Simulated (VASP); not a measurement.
SrO (relaxed from the rock salt structure, space group Fm-3m) is relaxed at rising pressure, each step from the one before. Symmetry mostly holds the structure type, and other phases were not tried. The mesh follows the cell, and a change of mesh leaves a small step in the series.

Here is the system:

```
SrO
1.0
    0.00000     2.56745     2.56745
    2.56745     0.00000     2.56745
    2.56745     2.56745     0.00000
Sr O
1 1
Direct
  0.00000   0.00000   0.00000
  0.50000   0.50000   0.50000
```

Computed with PBEsol GGA, VASP's PBE PAW potentials (set 64) (plane waves; VASP). Run with 620 eV cut-off, 9×9×9 Γ-centred mesh, Gaussian smearing of 0.050 eV, potentials Sr_sv O.

```tsv
P (GPa)	V (Å³/atom)	H − H(0) (eV/atom)	space group	k-mesh
0	16.92	0.000	Fm-3m	9×9×9
5	16.11	0.516	Fm-3m	9×9×9
10	?	?	Fm-3m	9×9×9
20	?	?	Fm-3m	9×9×9
30	13.82	2.831	Fm-3m	9×9×9
45	13.00	4.085	Fm-3m	10×10×10
```

Problem. Complete the blanks.

Solution. 
- 10, V (Å³/atom): 15.49
- 10, H − H(0) (eV/atom): 1.009
- 20, V (Å³/atom): 14.55
- 20, H − H(0) (eV/atom): 1.946

Pressures at which the relaxation failed are left out.

The structure was generated: SrO was put into the rock salt type (Fm-3m), its known phase at ambient pressure. Under strong compression SrO turns to the CsCl type, which was not tried here.
